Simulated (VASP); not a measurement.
Input:

```yaml
crystal:
  lattice:
    - [1.48979, -2.58039, 0.00000]
    - [1.48979, 2.58039, 0.00000]
    - [0.00000, 0.00000, 3.23939]
  atoms:
    - { symbol: Al, position: [0.00000, 0.00000, 0.00000] }
    - { symbol: B, position: [0.33333, 0.66667, 0.50000] }
    - { symbol: B, position: [0.66667, 0.33333, 0.50000] }
```

The numbers are results of PBE GGA with D4 dispersion, VASP's PBE PAW potentials (set 64) (plane waves; VASP), not measurements. Settings: 520 eV cut-off, Gaussian smearing of 0.050 eV, potentials Al B.

Problem. Give the energies of bands 2 to 7 at the high-symmetry points, in eV from the Fermi level.

Solution. 
```json
[
 {"band": "2", "Γ": "-5.39", "M": "-11.40", "K": "-10.21", "A": "-11.63", "L": "-9.80", "H": "-8.57"},
 {"band": "3", "Γ": "-1.75", "M": "-4.86", "K": "-9.63", "A": "-1.07", "L": "-7.17", "H": "-8.39"},
 {"band": "4", "Γ": "-1.75", "M": "-1.58", "K": "0.15", "A": "-1.07", "L": "-5.27", "H": "-5.45"},
 {"band": "5", "Γ": "-0.72", "M": "0.97", "K": "0.15", "A": "4.42", "L": "-4.16", "H": "-5.45"},
 {"band": "6", "Γ": "3.31", "M": "1.22", "K": "4.21", "A": "4.42", "L": "3.71", "H": "-1.65"},
 {"band": "7", "Γ": "3.31", "M": "3.32", "K": "4.21", "A": "6.42", "L": "4.78", "H": "9.01"}
]
```

It has no gap at this level: it comes out as a metal or semimetal.

The compound is AlB2 in the AlB2 type structure. It was relaxed first. The electron count is odd and the run is not spin-polarised, which forces a metal.
